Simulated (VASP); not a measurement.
Calculation: PBE GGA, VASP's PBE PAW potentials (set 64) (plane waves; VASP).

VASP input:

INCAR:
```
SYSTEM = Cu3Au
PREC = Accurate
ENCUT = 520
EDIFF = 1E-7
NELM = 100
ALGO = Normal
LREAL = .FALSE.
LASPH = .TRUE.
ISMEAR = -5
GGA = PE
LMAXMIX = 6
LWAVE = .FALSE.
LCHARG = .TRUE.
LORBIT = 11
NEDOS = 601
ISIF = 2
LEFG = .TRUE.
```

### KPOINTS
```
Regular mesh
0
G
  9 9 9
0 0 0
```

POSCAR:
```
Cu3Au
3.7806850
  0.9999998702   0.0000000000   0.0000000000
  0.0000000000   0.9999998702   0.0000000000
  0.0000000000   0.0000000000   0.9999998702
Cu Au
3 1
direct
  0.0000000000   0.5000000000   0.5000000000
  0.5000000000   0.0000000000   0.5000000000
  0.5000000000   0.5000000000   0.0000000000
  0.0000000000   0.0000000000   0.0000000000
```

POTCAR, in this order: Cu Au (PBE.64 set). Program: vasp_std.

Output of the run:

File OSZICAR:
```
       N       E                     dE             d eps       ncg     rms          rms(c)
DAV:   1     0.359424572159E+03    0.35942E+03   -0.20548E+04  1844   0.271E+03
DAV:   2     0.197231430728E+02   -0.33970E+03   -0.33091E+03  1824   0.447E+02
DAV:   3    -0.159789864109E+02   -0.35702E+02   -0.34179E+02  2326   0.182E+02
DAV:   4    -0.171999912546E+02   -0.12210E+01   -0.12158E+01  2598   0.371E+01
DAV:   5    -0.172114066875E+02   -0.11415E-01   -0.11378E-01  2634   0.326E+00    0.151E+01
DAV:   6    -0.157670716646E+02    0.14443E+01   -0.27095E+01  2078   0.118E+02    0.743E+00
DAV:   7    -0.146238922904E+02    0.11432E+01   -0.69408E+00  2240   0.874E+01    0.458E+00
DAV:   8    -0.146231850723E+02    0.70722E-03   -0.49360E-01  2534   0.806E+00    0.314E+00
DAV:   9    -0.146323302759E+02   -0.91452E-02   -0.38017E-01  2810   0.150E+01    0.224E+00
DAV:  10    -0.145938862060E+02    0.38444E-01   -0.19184E-01  2906   0.122E+01    0.144E-01
DAV:  11    -0.145952674476E+02   -0.13812E-02   -0.18388E-02  2522   0.149E+00    0.238E-01
DAV:  12    -0.145950004763E+02    0.26697E-03   -0.36350E-04  2710   0.228E-01    0.105E-01
DAV:  13    -0.145948538778E+02    0.14660E-03   -0.24455E-04  2656   0.166E-01    0.221E-02
DAV:  14    -0.145948445246E+02    0.93532E-05   -0.22450E-05  2428   0.492E-02    0.131E-02
DAV:  15    -0.145948412735E+02    0.32510E-05   -0.85084E-07  2022   0.115E-02    0.475E-03
DAV:  16    -0.145948418821E+02   -0.60858E-06   -0.12123E-07  1092   0.783E-03    0.211E-03
DAV:  17    -0.145948419166E+02   -0.34473E-07   -0.32435E-08  1016   0.277E-03
   1 F= -.14594842E+02 E0= -.14594842E+02  d E =0.000000E+00
```

### OUTCAR
```
------------------------ aborting loop because EDIFF is reached ----------------------------------------
  FORCE on cell =-STRESS in cart. coord.  units (eV):
  Direction    XX          YY          ZZ          XY          YZ          ZX
  --------------------------------------------------------------------------------------
  Total        0.0242261      0.0242261      0.0242261      0.0000000     -0.0000000      0.0000000
  in kB        0.7182609      0.7182609      0.7182609      0.0000000     -0.0000000      0.0000000
  external PRESSURE =       0.7182609 kB  Pullay stress =       0.0000000 kB
  volume of cell :       54.04
      direct lattice vectors                 reciprocal lattice vectors
     3.780684509  0.000000000  0.000000000     0.264502367  0.000000000  0.000000000
     0.000000000  3.780684509  0.000000000     0.000000000  0.264502367  0.000000000
     0.000000000  0.000000000  3.780684509     0.000000000  0.000000000  0.264502367
  FREE ENERGIE OF THE ION-ELECTRON SYSTEM (eV)
  ---------------------------------------------------
  free  energy   TOTEN  =       -14.5948419166 eV

  energy  without entropy=      -14.5948419166  energy(sigma->0) =      -14.59484192

 total charge

# of ion       s       p       d       tot
------------------------------------------
    1        0.406   0.329   9.197   9.932
    2        0.406   0.329   9.197   9.932
    3        0.406   0.329   9.197   9.932
    4        0.639   0.458   8.660   9.757
--------------------------------------------------
tot          1.856   1.446  36.252  39.555

 Electric field gradients after diagonalization (V/A^2)
 (convention: |V_zz| > |V_xx| > |V_yy|)
----------------------------------------------------------------------
 ion       V_xx      V_yy      V_zz     asymmetry (V_yy - V_xx)/ V_zz
----------------------------------------------------------------------
   1      -9.154    -9.154    18.308       0.000
   2      -9.154    -9.154    18.308       0.000
   3      -9.154    -9.154    18.308       0.000
   4       0.000     0.000     0.000      -0.011
```
(Selected blocks of OUTCAR.)

For a metal the tetrahedron method with Blöchl corrections gives inexact stress and forces.

The compound is Cu3Au in the L1_2 structure. It was relaxed first.
